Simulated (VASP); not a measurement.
A 63-atom supercell of C (diamond) holds Si on the C site with a neighbouring C vacancy in charge state +0. It is relaxed twice at fixed cell: without spin polarisation (moment 0), and with spin polarisation and the total moment held at 2 μB. All values below come from PBE GGA, VASP's PBE PAW potentials (set 64) (plane waves; VASP). Numerical set-up: PREC = Normal, LREAL = Auto, ISYM = 0, EDIFF = 1E-5, 400 eV cut-off, 1×1×1 Γ-centred mesh, Gaussian smearing of 0.050 eV, potentials C Si.

The supercell is sampled at Γ alone, which is coarse: total energies, pressure and levels can be off, energies of defects by several tenths of an eV.

Question: Which spin state lies lower, and by how much?

Answer: The state with 2 μB lies lower, by 0.15 eV. The run without spin polarisation spreads electrons by smearing over levels only 0.01 eV apart, so it doesn't describe a true open-shell singlet, and the difference isn't a singlet–triplet splitting.

The cell is a supercell with a defect, built from C (diamond).
